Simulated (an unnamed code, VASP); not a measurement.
## Cross-check of Ru (102) slab (three-index Miller notation) between VASP and the unnamed code

One calculation is typed for both programs; each brings its own data sets. How far apart do they land? The cell is taken from a series of runs on this material, whose earlier steps may have relaxed, scaled, displaced or heated it; both programs get it as it stands.

Main program and level: unnamed code; plane waves, with VASP 6.6.1 beside it; PBEsol.

## 1. Starting point

The cell holds 32 atoms: 32 Ru. Its edges and angles: a = 6.914 Å, b = 5.430 Å, c = 26.606 Å, α = 90.0°, β = 90.0°, γ = 66.9°. It derives from Ru. Slab of Ru cut on (1 0 2), 11.6 A thick, 1 x 2 surface cells, both faces free; (so at first; earlier steps may have moved the atoms). Lattice constants are starting values near those of PBE. Vacuum lies along c.

## 2. VASP: single point, PBEsol

A single point takes one fixed geometry, so differences don't come from the geometry; what else differs is listed under the comparison.

Lines of VASP's logs that name or quote its potential files are left out.

The input, INCAR:

```
SYSTEM = Ru
PREC = Accurate
ENCUT = 400
EDIFF = 1E-06
NELM = 120
ISMEAR = -1
SIGMA = 0.1
LREAL = Auto
ALGO = Normal
GGA = PS
NBANDS = 260
LASPH = .TRUE.
LORBIT = 11
LWAVE = .FALSE.
LCHARG = .FALSE.
ISIF = 2
GGA_COMPAT = .FALSE.
KPAR = 4
```

The input, POSCAR:

```
Ru
1.0
    6.9139900000      0.0000000000      0.0000000000
    2.1322600000      4.9938300000      0.0000000000
    0.0000000000      0.0000000000     26.6060000000
Ru
32
Direct
    0.5472700000      0.2264300000      0.2850400000
    0.1383700000      0.4308850000      0.3051000000
    0.8164900000      0.3416800000      0.3386100000
    0.4097800000      0.0451750000      0.3597600000
    0.0948400000      0.4526500000      0.4011300000
    0.6847000000      0.1575450000      0.4206800000
    0.3693300000      0.0653500000      0.4596200000
    0.9589400000      0.2705400000      0.4793400000
    0.6403500000      0.1798100000      0.5206600000
    0.2299600000      0.3850000000      0.5403800000
    0.9145900000      0.2928050000      0.5793200000
    0.5044500000      0.4977000000      0.5988700000
    0.1895100000      0.4051750000      0.6402400000
    0.7828000000      0.1086700000      0.6613900000
    0.4609200000      0.0194650000      0.6949000000
    0.0520200000      0.2239200000      0.7149600000
    0.5472700000      0.7264300000      0.2850400000
    0.1383700000      0.9308850000      0.3051000000
    0.8164900000      0.8416800000      0.3386100000
    0.4097800000      0.5451750000      0.3597600000
    0.0948400000      0.9526500000      0.4011300000
    0.6847000000      0.6575450000      0.4206800000
    0.3693300000      0.5653500000      0.4596200000
    0.9589400000      0.7705400000      0.4793400000
    0.6403500000      0.6798100000      0.5206600000
    0.2299600000      0.8850000000      0.5403800000
    0.9145900000      0.7928050000      0.5793200000
    0.5044500000      0.9977000000      0.5988700000
    0.1895100000      0.9051750000      0.6402400000
    0.7828000000      0.6086700000      0.6613900000
    0.4609200000      0.5194650000      0.6949000000
    0.0520200000      0.7239200000      0.7149600000
```

The input, KPOINTS:

```
Automatic mesh
0
Gamma
6 7 1
0 0 0
```

PAW data sets: Ru_pv (PBE family, release 64).

Launch:

```sh
$ mpirun -np 4 vasp_std
```

Numbers of over 12 decimals in the logs are rounded to 6 here.

The program printed:

```text
[banner, memory and clock lines left out]
running    4 mpi-ranks, on    1 nodes
[...]
|                                                                             |
|               ----> ADVICE to this user running VASP <----                  |
|                                                                             |
|     You enforced a specific xc type in the INCAR file but a different       |
|     [... a line on the potential file left out ...]
|     I HOPE YOU KNOW WHAT YOU ARE DOING!                                     |
|                                                                             |

 LDA part: xc-table for (Slater+PW92), standard interpolation
|                                                                             |
|           W    W    AA    RRRRR   N    N  II  N    N   GGGG   !!!           |
|           W    W   A  A   R    R  NN   N  II  NN   N  G    G  !!!           |
|           W    W  A    A  R    R  N N  N  II  N N  N  G       !!!           |
[...]
|                                                                             |
|        The reciprocal lattice is base centered orthorhombic,                |
|        whereas your k-lattice is simple monoclinic.                         |
|                                                                             |
|     Results are often still useful ...                                      |
|                                                                             |

 POSCAR, INCAR and KPOINTS ok, starting setup
[...]
entering main loop
       N       E                     dE             d eps       ncg     rms          rms(c)
DAV:   1     0.448639070124E+04    0.44864E+04   -0.25492E+05 14608   0.141E+03
DAV:   2    -0.127576536416E+03   -0.46140E+04   -0.44629E+04 12040   0.469E+02
DAV:   3    -0.325054524735E+03   -0.19748E+03   -0.18867E+03 16824   0.838E+01
DAV:   4    -0.336146033519E+03   -0.11092E+02   -0.10780E+02 14888   0.145E+01
[...]
DAV:  33    -0.310066944627E+03   -0.44223E-05   -0.19638E-07  7320   0.631E-04    0.566E-04
DAV:  34    -0.310066945795E+03   -0.11682E-05   -0.69109E-08  6640   0.387E-04    0.301E-04
DAV:  35    -0.310066946329E+03   -0.53311E-06   -0.48698E-08  6632   0.256E-04
   1 F= -.31006695E+03 E0= -.30945853E+03  d E =-.121683E+01
```

Parts of OUTCAR (step 2):

```text
  Total      -37.8007338    -38.9250904    -27.5309904     -0.5710830      0.0268151      0.0171612
  in kB      -65.9278214    -67.8887987    -48.0164811     -0.9960193      0.0467679      0.0299306
  external PRESSURE =     -60.6110338 kB  Pullay stress =       0.0000000 kB

 POSITION                                       TOTAL-FORCE (eV/Angst)
 -----------------------------------------------------------------------------------
      4.26663      1.13075      7.58377         0.001836     -0.002282      0.622134
      1.87545      2.15177      8.11749         0.044242     -0.020932      0.508579
      6.37375      1.70629      9.00906        -0.071650      0.034200      0.045461
      2.92954      0.22560      9.57177         0.009651     -0.005413     -0.065395
      1.62089      2.26046     10.67246        -0.013005      0.001481     -0.000120
      5.06994      0.78675     11.19261         0.029540     -0.005632      0.058231
      2.69289      0.32635     12.22865        -0.012832      0.003770     -0.050690
      7.20696      1.35103     12.75332         0.030896     -0.014176     -0.023220
      4.81078      0.89794     13.85268        -0.030896      0.014176      0.023220
      2.41086      1.92262     14.37735         0.012832     -0.003770      0.050690
      6.94780      1.46222     15.41339        -0.029540      0.005632     -0.058231
      4.54899      2.48543     15.93354         0.013005     -0.001481      0.000120
      2.17421      2.02338     17.03423        -0.009651      0.005413      0.065395
      5.64398      0.54268     17.59694         0.071650     -0.034200     -0.045461
[...]
-----------------------------------------------------------------------------------
    total drift:                               -0.000368      0.000180     -0.001264

  FREE ENERGIE OF THE ION-ELECTRON SYSTEM (eV)
  ---------------------------------------------------
  free  energy   TOTEN  =      -310.0669463285 eV

  energy  without entropy=     -308.8501204365  energy(sigma->0) =     -309.45853338

[... 3 further parts left out ...]
[key lines of the parts left out:]
E-fermi :   3.6073
```

## 3. The unnamed code: single point, PBEsol

The unnamed code runs on its default PAW (the set named soft_2) files.

The same cell, functional, mesh and smearing now go to the unnamed code, which takes its cutoff from its data sets.

The input, input.yaml:

```yaml
crystal:
  lattice:
    - [6.91399, 0.0, 0.0]
    - [2.13226, 4.99383, 0.0]
    - [0.0, 0.0, 26.606]
  atoms:
    - { symbol: Ru, position: [0.54727, 0.22643, 0.28504] }
    - { symbol: Ru, position: [0.13837, 0.43089, 0.3051] }
    - { symbol: Ru, position: [0.81649, 0.34168, 0.33861] }
    - { symbol: Ru, position: [0.40978, 0.04518, 0.35976] }
    - { symbol: Ru, position: [0.09484, 0.45265, 0.40113] }
    - { symbol: Ru, position: [0.6847, 0.15755, 0.42068] }
    - { symbol: Ru, position: [0.36933, 0.06535, 0.45962] }
    - { symbol: Ru, position: [0.95894, 0.27054, 0.47934] }
    - { symbol: Ru, position: [0.64035, 0.17981, 0.52066] }
    - { symbol: Ru, position: [0.22996, 0.385, 0.54038] }
    - { symbol: Ru, position: [0.91459, 0.29281, 0.57932] }
    - { symbol: Ru, position: [0.50445, 0.4977, 0.59887] }
    - { symbol: Ru, position: [0.18951, 0.40518, 0.64024] }
    - { symbol: Ru, position: [0.7828, 0.10867, 0.66139] }
    - { symbol: Ru, position: [0.46092, 0.01947, 0.6949] }
    - { symbol: Ru, position: [0.05202, 0.22392, 0.71496] }
    - { symbol: Ru, position: [0.54727, 0.72643, 0.28504] }
    - { symbol: Ru, position: [0.13837, 0.93089, 0.3051] }
    - { symbol: Ru, position: [0.81649, 0.84168, 0.33861] }
    - { symbol: Ru, position: [0.40978, 0.54518, 0.35976] }
    - { symbol: Ru, position: [0.09484, 0.95265, 0.40113] }
    - { symbol: Ru, position: [0.6847, 0.65755, 0.42068] }
    - { symbol: Ru, position: [0.36933, 0.56535, 0.45962] }
    - { symbol: Ru, position: [0.95894, 0.77054, 0.47934] }
    - { symbol: Ru, position: [0.64035, 0.67981, 0.52066] }
    - { symbol: Ru, position: [0.22996, 0.885, 0.54038] }
    - { symbol: Ru, position: [0.91459, 0.79281, 0.57932] }
    - { symbol: Ru, position: [0.50445, 0.9977, 0.59887] }
    - { symbol: Ru, position: [0.18951, 0.90518, 0.64024] }
    - { symbol: Ru, position: [0.7828, 0.60867, 0.66139] }
    - { symbol: Ru, position: [0.46092, 0.51947, 0.6949] }
    - { symbol: Ru, position: [0.05202, 0.72392, 0.71496] }
kpoints:
  mp_grid: { grid: [6, 7, 1] }
hamiltonian:
  xc: pbesol
scf:
  occupations: { method: fermi_dirac, width: 0.1 }
output:
  forces: true
```

Launch:

```sh
$ dft run input.yaml --threads 6 --pin off --max-ram 102400MiB --backend cuda --events-out ev --progress --plain --runs-dir out
```

The program printed:

```text
Warning: the atoms were moved onto the symmetric positions of the space group found under crystal.symmetry.tolerance 1.0e-5 (fractional; no operation is sought that the atoms, as they stand in a round, miss by more than twice it, and no atom is moved by as much as it), and the run uses the moved positions. Before a round's move an operation carried an atom to 3.39e-5 Å from where it should land, the largest such dist [...]
Engine: dft, x86_64-unknown-linux-gnu
Pseudopotentials: kind: paw
Pseudopotential: Ru, paw, valence charge 16, recommended cutoff 420 eV (normal), Ru.paw
Functional definition: PBEsol
  exchange = pbesol_x
  correlation = pbesol_c
device memory: the entry about to start is reckoned to put 18.3 GiB on a device that reports 78.6 GiB free
GPU FFT provider: cuFFT
GPU libraries: cuBLAS 13.8.2, cuFFT 12.4.0, cuSOLVER 12.3.4
Crystal: 32 atoms, lattice volume = 918.633 Å³
Basis set: ecut = 420 eV, 17929 PW (Γ), exchange–correlation on 96×80×360 points (8 copies of the dense FFT grid, shifted against one another)
Bands: 308, of which v1, the nominal top of the filled ones, is band 256 counted from 1 (255 counted from 0)
Symmetry: 4 space group operations
Space group: P-1 (ITA 2), of the structure as read, at distance tolerance 9.7e-5 Å
k-points: 22 of 42
Non-local potential: Ru, projectors of the file, l = 0: 3, l = 1: 2, l = 2: 2, l = 3: 1
PAW form: soft (Blöchl's): semilocal exchange-correlation on the pseudo side does not see the compensation charge
PAW frozen core: Ru, regenerated for the run's functional, and the local potential with it (the file was generated under x = pbe(κ = 0.804, μ = 0.219515), c = pbe(β = 0.066725))
PAW one-centre angular grid: Ru, 590 points (default); XC on 64 Gauss nodes
Initial density: superposition of atomic densities (neutral atoms: chi_scale 0, normalization atom), corrected by the library's trained network
Initial wavefunctions: pseudopotential atomic-orbital guess
GPU buffer pool allocated for 345600 grid points (all kernels)
GPU transforms: local potential and band sums: pruned to the plane-wave sphere, on 48×40×180
Functional: x = pbesol(κ = 0.804, μ = 0.123457), c = pbesol(β = 0.046)
SCF iter   1: F=—  HF=-186113.028452 eV  |F-HF|=—  |Δ(HF+E_count)|=         —  Δρ=1.34e-2  dr2=1.40e1  ethr=1.77e-3  ⟨swp⟩=6.9  Hψ=26895  notcnv=0  defer=13
preconditioner: auto → LDOS  [metal: Δε(μ)=0.001 eV  Ē_g=4.476 eV  σ=0.100 eV  W_gap=0.00  n_scr=226 (ndim 8)  ℏωp=19.6 eV  f_vac=0.473  D(μ)=36.72/eV (n_scr^D=304)  β→1.0]
SCF iter   2: F=—  HF=-186112.836091 eV  |F-HF|=—  |Δ(HF+E_count)|=   1.92e-1  Δρ=6.92e-3  dr2=5.75e-1  ethr=1.77e-3  ⟨swp⟩=2.0  Hψ=8525  notcnv=0  defer=30
SCF iter   3: F=—  HF=-186112.750347 eV  |F-HF|=—  |Δ(HF+E_count)|=   8.57e-2  Δρ=1.88e-3  dr2=4.72e-2  ethr=1.12e-4  ⟨swp⟩=3.0  Hψ=16001  notcnv=0  defer=30
SCF iter   4: F=—  HF=-186112.745418 eV  |F-HF|=—  |Δ(HF+E_count)|=   4.93e-3  Δρ=2.90e-4  dr2=2.59e-3  ethr=9.22e-6  ⟨swp⟩=2.0  Hψ=9862  notcnv=0  defer=30
SCF iter   5: F=—  HF=-186112.742396 eV  |F-HF|=—  |Δ(HF+E_count)|=   3.02e-3  Δρ=1.19e-4  dr2=3.20e-4  ethr=5.05e-7  ⟨swp⟩=3.0  Hψ=12227  notcnv=0  defer=30
SCF iter   6: F=—  HF=-186112.742432 eV  |F-HF|=—  |Δ(HF+E_count)|=   3.59e-5  Δρ=7.02e-5  dr2=9.06e-5  ethr=6.25e-8  ⟨swp⟩=2.2  Hψ=9923  notcnv=0  defer=30
SCF iter   7: F=—  HF=-186112.744222 eV  |F-HF|=—  |Δ(HF+E_count)|=   1.79e-3  Δρ=2.48e-5  dr2=1.02e-5  ethr=1.77e-8  ⟨swp⟩=3.4  Hψ=12221  notcnv=0  defer=30
SCF iter   8: F=—  HF=-186112.744230 eV  |F-HF|=—  |Δ(HF+E_count)|=   7.57e-6  Δρ=1.04e-5  dr2=1.83e-6  ethr=1.98e-9  ⟨swp⟩=2.5  Hψ=11082  notcnv=0  defer=30
SCF iter   9: F=—  HF=-186112.744233 eV  |F-HF|=—  |Δ(HF+E_count)|=   3.74e-6  Δρ=4.09e-6  dr2=2.51e-7  ethr=3.58e-10  ⟨swp⟩=3.2  Hψ=12993  notcnv=0  defer=30
SCF iter  10: F=-186112.744234 eV  HF=-186112.744234 eV  |F-HF|=7.65e-8  |Δ(HF+E_count)|=   2.60e-7  Δρ=1.58e-6  dr2=5.30e-8  ethr=1.95e-11  ⟨swp⟩=5.0  Hψ=23487  notcnv=0
SCF 1 converged in 10 iterations: F = -186112.744234 eV  dr2 = 5.30e-8
  greatest PAW one-centre occupation: 0.999 electrons in one spin orbital (limit 2), on the Ru atom at site 31 (counted from 0), in its partial waves of l = 0
SCF converged after 10 iterations
Free energy (F): -186112.744234 eV
Harris-Foulkes:  -186112.744234 eV  (|F-HF|=7.65e-8)
Internal energy: -186111.528173 eV  (E = F + TS)
E sigma→0 (E₀):  -186112.136203 eV
Entropy (-TS):   -1.216060 eV (-38.002 meV/atom)
Fermi energy:    8.658290 eV
--- Per-component energies (eV) ---
  E_band       = -9229.717587
  E_kinetic    = 16423.439244
  E_local      = -886281.523505  (includes V_loc(G=0)·N_el)
  E_nonlocal   = 11047.183402
  E_hartree    = 432155.560065
  E_xc         = -6039.083121
  E_vxc        = -7605.472659  (∫ρ·V_xc dr)
  E_paw        = -108786.357409  (= ΣΔE_a)
  E_vpaw       = -7124.622513  (= ΣTr[D̂ρ^β])
  E_aug_tail   = -0.006506  (compensation charges beyond the density's cutoff)
  E_ewald      = 355361.154186
  E_core_change = 8.105471  (= ΣΔE_core)
  E_smearing   = -1.216060  (= −TS)
  E_closure    = 0.000000  (closes the sum)
  Σ components = -186112.744234   (vs F -186112.744234, Δ=0.00e0)
--- Forces (eV/Å), atoms counted from 1 ---
  atom   1  Ru    -0.00079436    -0.00140663     0.63696331
  atom   2  Ru     0.04706927    -0.02299847     0.52133441
  atom   3  Ru    -0.07380832     0.03575153     0.04297598
  atom   4  Ru     0.01014382    -0.00550548    -0.07215874
  atom   5  Ru    -0.01015732     0.00102035    -0.00530113
  atom   6  Ru     0.02700645    -0.00512795     0.05902737
  atom   7  Ru    -0.01196655     0.00275657    -0.05142756
  atom   8  Ru     0.03209592    -0.01420487    -0.02513957
  atom   9  Ru    -0.03209592     0.01420487     0.02513957
  atom  10  Ru     0.01196655    -0.00275657     0.05142756
  atom  11  Ru    -0.02700645     0.00512795    -0.05902737
  atom  12  Ru     0.01015732    -0.00102035     0.00530113
  atom  13  Ru    -0.01014382     0.00550548     0.07215874
  atom  14  Ru     0.07380832    -0.03575153    -0.04297598
  atom  15  Ru    -0.04706927     0.02299847    -0.52133441
  atom  16  Ru     0.00079436     0.00140663    -0.63696331
  atom  17  Ru    -0.00079436    -0.00140663     0.63696331
  atom  18  Ru     0.04706927    -0.02299847     0.52133441
  atom  19  Ru    -0.07380832     0.03575153     0.04297598
  atom  20  Ru     0.01014382    -0.00550548    -0.07215874
  atom  21  Ru    -0.01015732     0.00102035    -0.00530113
  atom  22  Ru     0.02700645    -0.00512795     0.05902737
  atom  23  Ru    -0.01196655     0.00275657    -0.05142756
  atom  24  Ru     0.03209592    -0.01420487    -0.02513957
  atom  25  Ru    -0.03209592     0.01420487     0.02513957
  atom  26  Ru     0.01196655    -0.00275657     0.05142756
  atom  27  Ru    -0.02700645     0.00512795    -0.05902737
  atom  28  Ru     0.01015732    -0.00102035     0.00530113
  atom  29  Ru    -0.01014382     0.00550548     0.07215874
  atom  30  Ru     0.07380832    -0.03575153    -0.04297598
  atom  31  Ru    -0.04706927     0.02299847    -0.52133441
  atom  32  Ru     0.00079436     0.00140663    -0.63696331
  max |Σ_I F_I| component: 1.11e-16 eV/Å
```

Elapsed: 9.7 s, on 1 × NVIDIA H100 80GB HBM3 with 6 threads of AMD EPYC 7R13 (Zen 3), shared host; peak memory 1.3 GiB.

Reading the cycles: dr2 is the Hartree energy of the density residual (eV), the measure of convergence; HF is the Harris–Foulkes estimate of the energy, which meets the free energy F at convergence.

## 4. Comparison

Known differences besides the potentials themselves: the data sets hold 512 valence electrons in the unnamed code (on its default PAW (the set named soft_2) files) and 448 in VASP; the cutoff is 420 eV in the unnamed code and 400 eV in VASP (PREC = Accurate, projectors in real space); the unnamed code makes its cores anew for this functional, VASP keeps those of its PBE data sets. Total energies have different zeros and are not compared.

Forces on 7 of the 32 atoms, those with the largest forces and the largest differences (eV/Å; atoms numbered as in POSCAR):

| atom | unnamed code x, y, z | VASP x, y, z |
| --- | --- | --- |
| Ru1 | -0.001, -0.001, 0.637 | 0.002, -0.002, 0.622 |
| Ru15 | -0.047, 0.023, -0.521 | -0.044, 0.021, -0.509 |
| Ru16 | 0.001, 0.001, -0.637 | -0.002, 0.002, -0.622 |
| Ru17 | -0.001, -0.001, 0.637 | 0.002, -0.002, 0.622 |
| Ru18 | 0.047, -0.023, 0.521 | 0.044, -0.021, 0.509 |
| Ru31 | -0.047, 0.023, -0.521 | -0.044, 0.021, -0.509 |
| Ru32 | 0.001, 0.001, -0.637 | -0.002, 0.002, -0.622 |

The forces differ by 4.6 meV/Å r.m.s., which is 2.8 % of the r.m.s. force of 0.167 eV/Å (both taken over all components). Where the cell holds vacuum, a pressure given here is an average over it and none of the material.

## 5. Results

| Property | Result |
| --- | --- |
| r.m.s. force difference (single point, PBEsol) | 4.6 meV/Å |

What this shows: The r.m.s. force difference is 4.6 meV/Å (single point, PBEsol), within the 12 meV/Å picked in this series as the mark of a large difference. The data sets hold unlike numbers of valence electrons (512 in the unnamed code and 448 in VASP), so part of the differences may come from the potentials. Such differences can come from data sets, numerical settings and the points named under the comparisons, not from the functional's error against experiment.

[Lines on the potential files, build, host, timing and source positions are cut from VASP's logs without a mark.]

[Logs are printed without paths, hosts, clocks, repeated set-up lines and the standing remarks that a program may print on its own settings, such as how far it seeks lower states.]

[Hosts, paths, dates, database ids (printed as entryN), source tags and the programs' standing remarks are cut or masked in the printed files.]

[VASP runs that did not converge can be left out without a line of their own.]
